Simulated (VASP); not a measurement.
These are r2SCAN meta-GGA, VASP's PBE PAW potentials (set 64) (plane waves; VASP) values and carry that method's errors.

The input files of a VASP run:

File POSCAR:
```
Li(110) slab
1
    3.0025223721     0.0000000000    -0.0000000000
   -1.0008404596     2.8308048538    -0.0000000000
    0.0000000000    -0.0000000000    24.7074017122
Li
4
Direct
  0.7500000000   0.2500000000   0.3511650000
  0.2500000000   0.7500000000   0.4503880000
  0.7500000000   0.2500000000   0.5496120000
  0.2500000000   0.7500000000   0.6488350000
```

### INCAR
```
DIPOL  =  0.5 0.5 0.5
NSW  =  50
ISIF  =  2
ALGO  =  Normal
SYSTEM  =  Li(110) slab
IBRION  =  2
ISMEAR  =  1
ENCUT  =  450
LASPH  =  .TRUE.   ! aspherical one-centre terms
EDIFF  =  1E-5   ! SCF stop (eV)
SIGMA  =  0.1   ! width (eV)
IDIPOL  =  3
NELMIN  =  4
LCHARG  =  .FALSE.
LMIXTAU  =  .TRUE.
LDIPOL  =  .TRUE.
EDIFFG  =  -0.03   ! ionic stop
LWAVE  =  .TRUE.
METAGGA  =  R2SCAN
LREAL  =  .FALSE.   ! projection in real space or not
PREC  =  Normal
NELM  =  100
```

KPOINTS:
```
Automatic mesh
0
Gamma
10 10 1
0 0 0
```

POTCAR, in this order: Li_sv (PBE.64 set). Program: vasp_std.

Output of the run:

File OSZICAR:
```
...
DAV:  21    -0.905663138391E+01    0.40295E-02   -0.76125E-05   688   0.114E-01    0.132E-02
DAV:  22    -0.903450695971E+01    0.22124E-01   -0.21152E-03   650   0.732E-01    0.139E-02
DAV:  23    -0.903614038434E+01   -0.16334E-02   -0.42168E-04   776   0.312E-01    0.159E-02
DAV:  24    -0.903529611950E+01    0.84426E-03   -0.12000E-05   626   0.466E-02    0.154E-02
DAV:  25    -0.903165878173E+01    0.36373E-02   -0.57476E-05   674   0.110E-01    0.120E-02
DAV:  26    -0.901076288847E+01    0.20896E-01   -0.28936E-03   662   0.790E-01    0.117E-02
DAV:  27    -0.900827064953E+01    0.24922E-02   -0.14522E-04   980   0.158E-01    0.120E-02
DAV:  28    -0.900783872309E+01    0.43193E-03   -0.93403E-06   660   0.387E-02    0.124E-02
DAV:  29    -0.900062108707E+01    0.72176E-02   -0.22620E-04   682   0.166E-01    0.141E-02
DAV:  30    -0.899279418885E+01    0.78269E-02   -0.24583E-04   710   0.210E-01    0.134E-02
DAV:  31    -0.899302324428E+01   -0.22906E-03   -0.99596E-06   758   0.321E-02    0.131E-02
DAV:  32    -0.899140497982E+01    0.16183E-02   -0.29416E-05   688   0.689E-02    0.137E-02
DAV:  33    -0.899184973269E+01   -0.44475E-03   -0.38608E-06   610   0.247E-02    0.138E-02
DAV:  34    -0.898924791899E+01    0.26018E-02   -0.57227E-05   650   0.107E-01    0.144E-02
DAV:  35    -0.898997137364E+01   -0.72345E-03   -0.27410E-05   650   0.649E-02    0.121E-02
DAV:  36    -0.898913363983E+01    0.83773E-03   -0.10259E-05   668   0.442E-02    0.113E-02
DAV:  37    -0.898972958247E+01   -0.59594E-03   -0.36166E-06   592   0.240E-02    0.115E-02
DAV:  38    -0.899420280751E+01   -0.44732E-02   -0.12359E-04   658   0.147E-01    0.138E-02
DAV:  39    -0.898538727199E+01    0.88155E-02   -0.42197E-04   652   0.250E-01    0.110E-02
DAV:  40    -0.898036228508E+01    0.50250E-02   -0.31205E-04   706   0.196E-01    0.110E-02
DAV:  41    -0.897984833978E+01    0.51395E-03   -0.21294E-05   892   0.394E-02    0.130E-02
DAV:  42    -0.898056038233E+01   -0.71204E-03   -0.16409E-05   668   0.421E-02    0.149E-02
DAV:  43    -0.897625288451E+01    0.43075E-02   -0.36084E-04   656   0.197E-01    0.137E-02
DAV:  44    -0.897919512627E+01   -0.29422E-02   -0.23776E-04   642   0.180E-01    0.128E-02
DAV:  45    -0.897952570821E+01   -0.33058E-03   -0.10020E-05   732   0.402E-02    0.127E-02
DAV:  46    -0.898142159701E+01   -0.18959E-02   -0.50092E-05   668   0.764E-02    0.124E-02
DAV:  47    -0.898850379358E+01   -0.70822E-02   -0.49505E-04   670   0.251E-01    0.166E-02
DAV:  48    -0.898884271833E+01   -0.33892E-03   -0.24253E-05   890   0.413E-02    0.162E-02
DAV:  49    -0.898908288881E+01   -0.24017E-03   -0.13561E-06   446   0.118E-02    0.157E-02
DAV:  50    -0.898761565158E+01    0.14672E-02   -0.49611E-05   642   0.939E-02    0.125E-02
DAV:  51    -0.898770901005E+01   -0.93358E-04   -0.16481E-05   520   0.566E-02    0.129E-02
DAV:  52    -0.898790507862E+01   -0.19607E-03   -0.23433E-06   396   0.197E-02    0.138E-02
DAV:  53    -0.898700298908E+01    0.90209E-03   -0.14161E-05   644   0.482E-02    0.132E-02
DAV:  54    -0.898639981021E+01    0.60318E-03   -0.30260E-06   624   0.194E-02    0.133E-02
DAV:  55    -0.898630303606E+01    0.96774E-04   -0.35421E-07   360   0.680E-03    0.132E-02
DAV:  56    -0.898634588903E+01   -0.42853E-04   -0.27055E-06   374   0.239E-02    0.134E-02
DAV:  57    -0.898575199683E+01    0.59389E-03   -0.45485E-06   594   0.247E-02    0.128E-02
DAV:  58    -0.898363682999E+01    0.21152E-02   -0.50692E-05   670   0.828E-02    0.119E-02
DAV:  59    -0.898401363955E+01   -0.37681E-03   -0.38533E-06   616   0.240E-02    0.126E-02
DAV:  60    -0.898207168560E+01    0.19420E-02   -0.53015E-05   660   0.853E-02    0.119E-02
DAV:  61    -0.898041632117E+01    0.16554E-02   -0.30983E-04   680   0.224E-01    0.391E-03
DAV:  62    -0.897602490083E+01    0.43914E-02   -0.46800E-04   668   0.229E-01    0.380E-03
DAV:  63    -0.897601504888E+01    0.98519E-05   -0.26036E-05   830   0.473E-02
   1 F= -.89760150E+01 E0= -.89764513E+01  d E =-.897602E+01
       N       E                     dE             d eps       ncg     rms          rms(c)
DAV:   1    -0.897528399393E+01    0.74091E-03   -0.14059E-01   622   0.535E+00    0.159E-02
DAV:   2    -0.897526756374E+01    0.16430E-04   -0.13234E-03   646   0.455E-01    0.715E-03
DAV:   3    -0.897434443700E+01    0.92313E-03   -0.53959E-04   662   0.310E-01    0.508E-03
DAV:   4    -0.897391910926E+01    0.42533E-03   -0.11231E-04   636   0.128E-01    0.254E-03
DAV:   5    -0.897359866826E+01    0.32044E-03   -0.63830E-05   698   0.888E-02    0.131E-03
DAV:   6    -0.897367066217E+01   -0.71994E-04   -0.16931E-05   690   0.575E-02    0.117E-03
DAV:   7    -0.897341435894E+01    0.25630E-03   -0.84132E-05   620   0.111E-01    0.952E-04
DAV:   8    -0.897364607944E+01   -0.23172E-03   -0.23978E-04   620   0.167E-01    0.155E-03
DAV:   9    -0.897372229489E+01   -0.76215E-04   -0.72170E-05   638   0.788E-02    0.175E-03
DAV:  10    -0.897354833668E+01    0.17396E-03   -0.35085E-04   620   0.199E-01    0.140E-03
DAV:  11    -0.897348706318E+01    0.61274E-04   -0.77799E-06   652   0.294E-02    0.106E-03
DAV:  12    -0.897350906468E+01   -0.22001E-04   -0.14144E-04   620   0.127E-01    0.944E-04
DAV:  13    -0.897382651952E+01   -0.31745E-03   -0.33917E-04   636   0.176E-01    0.797E-04
DAV:  14    -0.897406596931E+01   -0.23945E-03   -0.11615E-04   680   0.997E-02    0.753E-04
DAV:  15    -0.897384441580E+01    0.22155E-03   -0.77888E-05   620   0.931E-02    0.695E-04
DAV:  16    -0.897400161971E+01   -0.15720E-03   -0.64208E-05   620   0.911E-02    0.528E-04
DAV:  17    -0.897401587452E+01   -0.14255E-04   -0.76227E-06   664   0.330E-02    0.495E-04
DAV:  18    -0.897403934250E+01   -0.23468E-04   -0.26342E-06   538   0.199E-02    0.354E-04
DAV:  19    -0.897406253950E+01   -0.23197E-04   -0.87219E-06   660   0.336E-02    0.477E-04
DAV:  20    -0.897406904051E+01   -0.65010E-05   -0.63208E-07   394   0.971E-03
   2 F= -.89740690E+01 E0= -.89744903E+01  d E =0.194601E-02
       N       E                     dE             d eps       ncg     rms          rms(c)
DAV:   1    -0.897411116486E+01   -0.48625E-04   -0.68022E-01   620   0.117E+01    0.331E-02
DAV:   2    -0.897485908425E+01   -0.74792E-03   -0.56492E-03   642   0.993E-01    0.134E-02
DAV:   3    -0.897332183542E+01    0.15372E-02   -0.37828E-03   634   0.781E-01    0.140E-02
DAV:   4    -0.897321106756E+01    0.11077E-03   -0.21679E-04   730   0.183E-01    0.984E-03
DAV:   5    -0.897341227958E+01   -0.20121E-03   -0.21366E-04   626   0.179E-01    0.451E-03
DAV:   6    -0.897374043043E+01   -0.32815E-03   -0.20050E-04   646   0.152E-01    0.337E-03
DAV:   7    -0.897379709449E+01   -0.56664E-04   -0.23268E-05   836   0.460E-02    0.436E-03
DAV:   8    -0.897384909375E+01   -0.51999E-04   -0.20402E-06   410   0.151E-02    0.449E-03
DAV:   9    -0.897377676092E+01    0.72333E-04   -0.36972E-05   630   0.826E-02    0.277E-03
DAV:  10    -0.897359267371E+01    0.18409E-03   -0.42645E-05   682   0.907E-02    0.179E-03
DAV:  11    -0.897372219153E+01   -0.12952E-03   -0.13657E-05   636   0.494E-02    0.132E-03
DAV:  12    -0.897371614032E+01    0.60512E-05   -0.42271E-07   410   0.753E-03
   3 F= -.89737161E+01 E0= -.89741324E+01  d E =0.229891E-02
       N       E                     dE             d eps       ncg     rms          rms(c)
DAV:   1    -0.897389270378E+01   -0.17051E-03   -0.12628E-01   622   0.505E+00    0.126E-02
DAV:   2    -0.897370212516E+01    0.19058E-03   -0.95278E-04   666   0.408E-01    0.488E-03
DAV:   3    -0.897405332200E+01   -0.35120E-03   -0.40496E-04   620   0.269E-01    0.478E-03
DAV:   4    -0.897390724978E+01    0.14607E-03   -0.56404E-05   686   0.833E-02    0.261E-03
DAV:   5    -0.897393170925E+01   -0.24459E-04   -0.24668E-05   620   0.556E-02    0.909E-04
DAV:   6    -0.897388356960E+01    0.48140E-04   -0.30766E-05   622   0.753E-02    0.395E-04
DAV:   7    -0.897391991024E+01   -0.36341E-04   -0.48783E-06   604   0.254E-02    0.470E-04
DAV:   8    -0.897392188511E+01   -0.19749E-05   -0.73218E-07   362   0.105E-02
   4 F= -.89739219E+01 E0= -.89743397E+01  d E =0.209316E-02
```

**OUTCAR**
```
------------------------ aborting loop because EDIFF is reached ----------------------------------------
  FORCE on cell =-STRESS in cart. coord.  units (eV):
  Direction    XX          YY          ZZ          XY          YZ          ZX
  --------------------------------------------------------------------------------------
  Total       -0.5177457     -0.6468972     -1.0073618     -0.1826481      0.0000000      0.0000000
  in kB       -3.9500612     -4.9354024     -7.6855122     -1.3934856      0.0000000      0.0000000
  external PRESSURE =      -5.5236586 kB  Pullay stress =       0.0000000 kB
  volume of cell :      210.00
      direct lattice vectors                 reciprocal lattice vectors
     3.002522372  0.000000000  0.000000000     0.333053305  0.117752102  0.000000000
    -1.000840460  2.830804854  0.000000000     0.000000000  0.353256424  0.000000000
     0.000000000  0.000000000 24.707401712     0.000000000  0.000000000  0.040473701
 POSITION                                       TOTAL-FORCE (eV/Angst)
 -----------------------------------------------------------------------------------
      2.00168      0.70770      8.67398        -0.000000      0.000000      0.000063
      0.00000      2.12310     11.13516         0.000000     -0.000000     -0.012774
      2.00168      0.70770     13.57224        -0.000000      0.000000      0.012774
      0.00000      2.12310     16.03342        -0.000000     -0.000000     -0.000063
 -----------------------------------------------------------------------------------
    total drift:                                0.000000      0.000000      0.000000
  FREE ENERGIE OF THE ION-ELECTRON SYSTEM (eV)
  ---------------------------------------------------
  free  energy   TOTEN  =        -8.9739218851 eV

  energy  without entropy=       -8.9751752378  energy(sigma->0) =       -8.97433967

 reached required accuracy - stopping structural energy minimisation
```
(Selected blocks of OUTCAR.)

**CONTCAR**
```
Li(110) slab
   1.00000000000000
     3.0025223721000001    0.0000000000000000    0.0000000000000000
    -1.0008404596000000    2.8308048538000001    0.0000000000000000
     0.0000000000000000    0.0000000000000000   24.7074017121999994
  Li
     4
Direct
     0.7500000000000000    0.2500000000000000    0.3510681592088110
     0.2500000000000000    0.7500000000000000    0.4506810858161449
     0.7500000000000000    0.2500000000000000    0.5493189141838551
     0.2500000000000000    0.7500000000000000    0.6489318407911890
```

File OUTCAR:
```
 val. band max:       -1.6373374885   @ k =   0.1000   0.1000   0.0000

 cond. band min:      -1.5605151895   @ k =   0.5000   0.0000   0.0000


 Fermi energy:        -1.5718676845

 k-point     1 :       0.0000    0.0000    0.0000
  band No.  band energies     occupation
      1     -50.3196      2.00000
      2     -50.3196      2.00000
      3     -49.8525      2.00000
      4     -49.8430      2.00000
      5      -5.2134      2.00000
      6      -4.6009      2.00000
      7      -3.4597      2.00000
      8      -2.0959      2.00000
      9      -1.3680     -0.01407
     10       1.5356      0.00000

 k-point     2 :       0.1000    0.0000    0.0000
  band No.  band energies     occupation
      1     -50.3187      2.00000
      2     -50.3187      2.00000
      3     -49.8514      2.00000
      4     -49.8423      2.00000
      5      -5.0641      2.00000
      6      -4.4493      2.00000
      7      -3.3038      2.00000
      8      -1.9218      2.00001
      9      -1.1665     -0.00000
     10       1.6884      0.00000

 k-point     3 :       0.2000    0.0000    0.0000
  band No.  band energies     occupation
      1     -50.3165      2.00000
      2     -50.3165      2.00000
      3     -49.8484      2.00000
      4     -49.8407      2.00000
      5      -4.6092      2.00000
      6      -3.9939      2.00000
      7      -2.8436      2.00000
      8      -1.4131     -0.04728
      9      -0.5623     -0.00000
     10       2.0893      0.00000

 k-point     4 :       0.3000    0.0000    0.0000
  band No.  band energies     occupation
      1     -50.3137      2.00000
      2     -50.3137      2.00000
      3     -49.8446      2.00000
      4     -49.8390      2.00000
      5      -3.8573      2.00000
      6      -3.2512      2.00000
      7      -2.1239      2.00000
      8      -0.6730     -0.00000
      9       0.4425      0.00000
     10       2.1773      0.00000

 k-point     5 :       0.4000    0.0000    0.0000
...
```

At this cut-off the stress carries a Pulay error, which pulls relaxed volumes low.

The cell is a thin slab with vacuum, built from Li (bcc): (110) face. Its total energy rises by about 2 meV over the relaxation although the forces fall. That is scatter from loosely converged SCF loops, so no relaxation energy can be read from this run.
